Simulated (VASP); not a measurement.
Computed with PBEsol GGA, VASP's PBE PAW potentials (set 64) (plane waves; VASP 6.6.1).

A VASP calculation is set up with these files.

INCAR:
```
SYSTEM = InBi
PREC = Accurate
ENCUT = 400
EDIFF = 1E-7
NELM = 100
ALGO = Normal
LREAL = .FALSE.
LASPH = .TRUE.
ISMEAR = 0
SIGMA = 0.05
GGA = PS
LMAXMIX = 4
LWAVE = .FALSE.
LCHARG = .FALSE.
LORBIT = 11
ICHARG = 11
```

### POSCAR
```
InBi
1.0
  4.8998379122   0.0000000000   0.0000000000
  0.0000000000   4.8998379122   0.0000000000
  0.0000000000   0.0000000000   4.8397149260
In Bi
2 2
Direct
  1.0000000000   0.0000000000   0.0000000000
  0.5000000000   0.5000000000   1.0000000000
  1.0000000000   0.5000000000   0.3964148204
  0.5000000000   0.0000000000   0.6035851796
```

### KPOINTS
```
k-points along high-symmetry lines
10
Line-mode
Reciprocal
  0.000000   0.000000   0.000000 ! GAMMA
  0.000000   0.500000   0.000000 ! X

  0.000000   0.500000   0.000000 ! X
  0.500000   0.500000   0.000000 ! M

  0.500000   0.500000   0.000000 ! M
  0.000000   0.000000   0.000000 ! GAMMA

  0.000000   0.000000   0.000000 ! GAMMA
  0.000000   0.000000   0.500000 ! Z

  0.000000   0.000000   0.500000 ! Z
  0.000000   0.500000   0.500000 ! R

  0.000000   0.500000   0.500000 ! R
  0.500000   0.500000   0.500000 ! A

  0.500000   0.500000   0.500000 ! A
  0.000000   0.000000   0.500000 ! Z

  0.000000   0.500000   0.000000 ! X
  0.000000   0.500000   0.500000 ! R

  0.500000   0.500000   0.000000 ! M
  0.500000   0.500000   0.500000 ! A
```

POTCAR, in this order: In_d Bi_d (PBE.64 set). Program: vasp_std. Read from the step before: CHGCAR.

What VASP printed:

File OUTCAR:
```
 ion  position               nearest neighbor table
   1  0.000  0.000  0.000-   3 3.11   4 3.11   3 3.11   4 3.11   2 3.46   2 3.46   2 3.46   2 3.46
                             4 3.81   4 3.81   3 3.81   3 3.81
   2  0.500  0.500  0.000-   3 3.11   4 3.11   4 3.11   3 3.11   1 3.46   1 3.46   1 3.46   1 3.46
                             4 3.81   4 3.81   3 3.81   3 3.81
   3  0.000  0.500  0.396-   1 3.11   2 3.11   1 3.11   2 3.11   4 3.61   4 3.61   4 3.61   4 3.61
                             2 3.81   1 3.81   2 3.81   1 3.81
   4  0.500  0.000  0.604-   1 3.11   2 3.11   2 3.11   1 3.11   3 3.61   3 3.61   3 3.61   3 3.61
                             1 3.81   2 3.81   1 3.81   2 3.81
  LATTYP: Found a simple tetragonal cell.
 ALAT       =     4.8998379122
 C/A-ratio  =     0.9877295969
 Subroutine PRICEL returns:
 Original cell was already a primitive cell.
 Subroutine GETGRP returns: Found 16 space group operations
The static configuration has the point symmetry D_2d.
 The point group associated with its full space group is D_4h.
The dynamic configuration has the point symmetry D_2d.
 Subroutine INISYM returns: Found 16 space group operations
   k-points           NKPTS =     90   k-points in BZ     NKDIM =     90   number of bands    NBANDS=     33
   number of dos      NEDOS =    301   number of ions     NIONS =      4
   total plane-waves  NPLWV =  32768
   dimension x,y,z NGX =    32 NGY =   32 NGZ =   32
   dimension x,y,z NGXF=    64 NGYF=   64 NGZF=   64
   ions per type =               2   2
   PREC   = accura    normal or accurate (medium, high low for compatibility)
   ISTART =      0    job   : 0-new  1-cont  2-samecut
   ICHARG =     11    charge: 1-file 2-atom 10-const
   ISPIN  =      1    spin polarized calculation?
   LNONCOLLINEAR =      F non collinear calculations
   LSORBIT =      F    spin-orbit coupling
   INIWAV =      1    electr: 0-lowe 1-rand  2-diag
   ENCUT  =  400.0 eV  29.40 Ry    5.42 a.u.   7.99  7.99  7.89*2*pi/ulx,y,z
   NELM   =    100;   NELMIN=  2; NELMDL= -5     # of ELM steps
   EDIFF  = 0.1E-06   stopping-criterion for ELM
   LREAL  =      F    real-space projection
   NLSPLINE    = F    spline interpolate recip. space projectors
   LMAXMIX     =    4 max onsite mixed and CHGCAR
   VOSKOWN=      0    Vosko Wilk Nusair interpolation
   EDIFFG = 0.1E-05   stopping-criterion for IOM
...
```

**OSZICAR**
```
       N       E                     dE             d eps       ncg     rms          rms(c)
DAV:   1     0.563406882827E+03    0.56341E+03   -0.24961E+04  5940   0.190E+03
DAV:   2     0.448390569376E+02   -0.51857E+03   -0.51412E+03  6005   0.507E+02
DAV:   3    -0.124683073029E+02   -0.57307E+02   -0.56778E+02  7151   0.200E+02
DAV:   4    -0.147472547173E+02   -0.22789E+01   -0.22732E+01  7127   0.440E+01
DAV:   5    -0.148691174854E+02   -0.12186E+00   -0.12185E+00  9689   0.826E+00
DAV:   6    -0.148705097900E+02   -0.13923E-02   -0.13923E-02  8704   0.951E-01
DAV:   7    -0.148705584964E+02   -0.48706E-04   -0.48707E-04  9236   0.173E-01
DAV:   8    -0.148705602185E+02   -0.17221E-05   -0.17220E-05  8999   0.320E-02
DAV:   9    -0.148705602937E+02   -0.75191E-07   -0.74701E-07  8048   0.688E-03
   1 F= -.14870560E+02 E0= -.14869680E+02  d E =-.176126E-02
```

**OUTCAR**
```
 val. band max:        7.2737799596   @ k =   0.0000   0.1111   0.0000

 cond. band min:       7.3250429127   @ k =   0.0000   0.0000   0.2778



 k-point     1 :       0.0000    0.0000    0.0000
  band No.  band energies     occupation
      1     -15.3821      2.00000
      2     -15.3585      2.00000
      3     -15.3108      2.00000
      4     -15.3108      2.00000
      5     -15.3092      2.00000
      6     -15.3092      2.00000
      7     -15.3068      2.00000
      8     -15.2946      2.00000
      9     -15.2848      2.00000
     10     -15.2449      2.00000
     11      -7.3270      2.00000
     12      -7.3243      2.00000
     13      -7.2203      2.00000
     14      -7.1965      2.00000
     15      -7.1965      2.00000
     16      -7.1151      2.00000
     17      -7.1151      2.00000
     18      -7.0800      2.00000
     19      -7.0737      2.00000
     20      -6.9693      2.00000
     21      -5.1182      2.00000
     22      -2.3174      2.00000
     23       2.6049      2.00000
     24       3.7907      2.00000
     25       3.7907      2.00000
     26       4.5465      2.00000
     27       4.9825      2.00000
     28       8.0070      0.00000
     29       8.4129      0.00000
     30       8.4129      0.00000
     31      10.3580      0.00000
     32      10.3580      0.00000
     33      10.7290      0.00000

 k-point     2 :       0.0000    0.0556    0.0000
  band No.  band energies     occupation
      1     -15.3816      2.00000
      2     -15.3579      2.00000
      3     -15.3135      2.00000
      4     -15.3103      2.00000
      5     -15.3098      2.00000
      6     -15.3097      2.00000
      7     -15.3040      2.00000
      8     -15.2949      2.00000
      9     -15.2842      2.00000
     10     -15.2455      2.00000
     11      -7.3246      2.00000
     12      -7.3222      2.00000
     13      -7.2192      2.00000
     14      -7.1969      2.00000
     15      -7.1959      2.00000
     16      -7.1163      2.00000
...
```

The density is held fixed in this step, so its total energy and stress have no physical meaning. InBi comes out as a metal here, with no gap: the 56 electrons would fill 28 bands, but band 28 is empty at Γ and filled at X. The printed "val. band max" and "cond. band min" are only the levels next to the Fermi level on this path's points, not band edges. Unless said otherwise, spin-orbit coupling is left out, though it shifts the bands of the heavy elements here.

The structure comes from a measured InBi entry (P4/nmm) of the Crystallography Open Database, whose conditions weren't checked. It was relaxed first.
